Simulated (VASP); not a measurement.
Computed with PBE GGA with D3 dispersion (Becke-Johnson damping), VASP's PBE PAW potentials (set 64) (plane waves; VASP 6.6.1).

VASP ran on this input.

INCAR:
```
SYSTEM=Al slab of BN/Al
PREC=Normal; ENCUT=450; LREAL=Auto
LASPH=.TRUE.; SYMPREC=1E-4
EDIFF=1E-6; NELM=100; NELMIN=4
ALGO=Normal
ISMEAR=1; SIGMA=0.1
GGA=PE; IVDW=12
LWAVE=.FALSE.; LCHARG=.FALSE.; LORBIT=11
LVHAR=.TRUE.
DIPOL=0.5 0.5 0.5
LDIPOL=.TRUE.; IDIPOL=3
```

### KPOINTS
```
Automatic mesh
0
Gamma
6 6 1
0 0 0
```

POSCAR:
```
Al slab of BN/Al
1.0
  5.0080000000   0.0000000000   0.0000000000
 -2.5040000000   4.3370560000   0.0000000000
  0.0000000000   0.0000000000  22.0148060000
Al
12
Cartesian
  0.0000000000   0.0000000000   7.6068700943
 -0.8346683360   4.3370560000   9.9018737202
  0.8346658320   1.4456838876  12.1129322798
  0.0000000000   0.0000000000  14.4079359057
 -0.0000025040   2.8913721124   7.6068700943
  1.6693341680   2.8913721124   9.9018737202
  0.8346683360   4.3370560000  12.1129322798
 -0.0000025040   2.8913721124  14.4079359057
  2.5040025040   1.4456838876   7.6068700943
 -0.8346658320   1.4456838876   9.9018737202
 -1.6693341680   2.8913721124  12.1129322798
  2.5040025040   1.4456838876  14.4079359057
```

POTCAR, in this order: Al (PBE.64 set). Program: vasp_std. Read from the step before: WAVECAR.

Question: What will the output report for the number of irreducible k-points (NKPTS), largest plane-wave count, number of space-group operations, FFT grid (NGX, NGY, NGZ)?

Answer: 
```yaml
number of irreducible k-points (NKPTS): 7
largest_plane_wave_count: 10389
number_of_space_group_operations: 12
FFT grid (NGX, NGY, NGZ): 28 × 28 × 120
```

The cell is a thin slab with vacuum, built from Al (fcc).
